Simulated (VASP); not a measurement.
# BHSeF₂: constrained RPA: how the levels kept from screening move one pair's Coulomb integrals

BHSeF₂, molecule in box, 5 atoms in the cell. PBE, constrained RPA for the effective Coulomb interaction; PAW potentials F_GW, B_GW, Se_GW, H_GW (PBE set).

Room added around the molecule (Å): 8; Target states: HOMO and LUMO; Empty bands asked for: 316; Cutoff of the response function (eV): 80.

## Input

INCAR.step1:
```
SYSTEM = BHSeF2
ENCUT    = 490            ! plane-wave cutoff, eV
PREC     = Accurate       ! precision mode
ISMEAR   = -1             ! smearing method
SIGMA    = 0.02           ! smearing width, eV
LASPH    = .True.         ! aspherical terms in the spheres
EDIFF    = 1E-7           ! SCF threshold, eV
GGA      = PE             ! functional
ALGO     = Normal         ! electronic algorithm
NELM     = 150            ! most SCF steps
LWAVE    = .True.         ! write WAVECAR
LCHARG   = .False.        ! write CHGCAR
```

INCAR.step2, as INCAR.step1 but for:
```
- NELM = 150
+ NELM = 40
+ NELMIN = 12
+ NBANDS = 328
+ LOPTICS = .True.
```

INCAR.step3:
```
SYSTEM = BHSeF2
ENCUT    = 490            ! plane-wave cutoff, eV
PREC     = Accurate       ! precision mode
ISMEAR   = -1             ! smearing method
SIGMA    = 0.02           ! smearing width, eV
LASPH    = .True.         ! aspherical terms in the spheres
GGA      = PE             ! functional
ALGO     = CRPA           ! electronic algorithm
NBANDS   = 328            ! bands
ENCUTGW  = 80             ! cutoff of the response function
PRECFOCK = Fast         
LOCALIZED_BASIS= BLOCH        
LWAVE    = .False.        ! write WAVECAR
LCHARG   = .False.        ! write CHGCAR
NTARGET_STATES= 12 13         
```

INCAR.step4, as INCAR.step3 but for:
```
+ NCRPA_BANDS = 12 13
```

INCAR.step5 to INCAR.step6 change the same tag again: NCRPA_BANDS = 11 12 13 14, 10 11 12 13 14 15.

KPOINTS:
```
k-points
0
Gamma
  1 1 1
```

POSCAR:
```
BHSeF2
1.0
   10.1300000000      0.0000000000      0.0000000000
    0.0000000000     11.1100000000      0.0000000000
    0.0000000000      0.0000000000      9.3400000000
F B Se H
2 1 1 1
Direct
    0.6051530100      0.3602430200      0.5718950800
    0.3948469900      0.4287398700      0.5708779500
    0.5196643600      0.4443924400      0.5362955100
    0.5818953600      0.5861566100      0.4353426200
    0.4497038500      0.6397569800      0.4281049200
```

Commands (each step's output is kept before the next begins):
```
cat potpaw_PBE.64/F_GW/POTCAR potpaw_PBE.64/B_GW/POTCAR potpaw_PBE.64/Se_GW/POTCAR potpaw_PBE.64/H_GW/POTCAR > POTCAR
cp INCAR.step1 INCAR
mpirun -np 4 vasp_std > vasp.out
cp INCAR.step2 INCAR
mpirun -np 4 vasp_std > vasp.out
cp INCAR.step3 INCAR
mpirun -np 4 vasp_std > vasp.out
rm WFULL*.tmp
cp INCAR.step4 INCAR
mpirun -np 4 vasp_std > vasp.out
rm WFULL*.tmp
cp INCAR.step5 INCAR
mpirun -np 4 vasp_std > vasp.out
rm WFULL*.tmp
cp INCAR.step6 INCAR
mpirun -np 4 vasp_std > vasp.out
```

## Result

- Smallest screened Coulomb mean in the table (eV): 6.17
- Largest (eV): 6.31

The same integrals with different levels kept from screening:

| Transitions left out of the screening | Number of target states | Screened Coulomb mean (eV) | Screened exchange between states (eV) | Bare exchange between states (eV) |
|---|---|---|---|---|
| nothing | 2 | 6.17 | 0.13 | 0.19 |
| HOMO and LUMO (bands 12 to 13) | 2 | 6.18 | 0.15 | 0.19 |
| HOMO-1 to LUMO+1 (bands 11 to 14) | 2 | 6.27 | 0.15 | 0.19 |
| HOMO-2 to LUMO+2 (bands 10 to 15) | 2 | 6.31 | 0.15 | 0.19 |

Target levels:

| Band | Energy (eV) | Occupation |
|---|---|---|
| 12 | -6.25 | 1.00 |
| 13 | -0.90 | 0.00 |

VASP 6.6.1 took 184 s on 4 cores (AMD EPYC 7R13 (Zen 3)), a shared host.
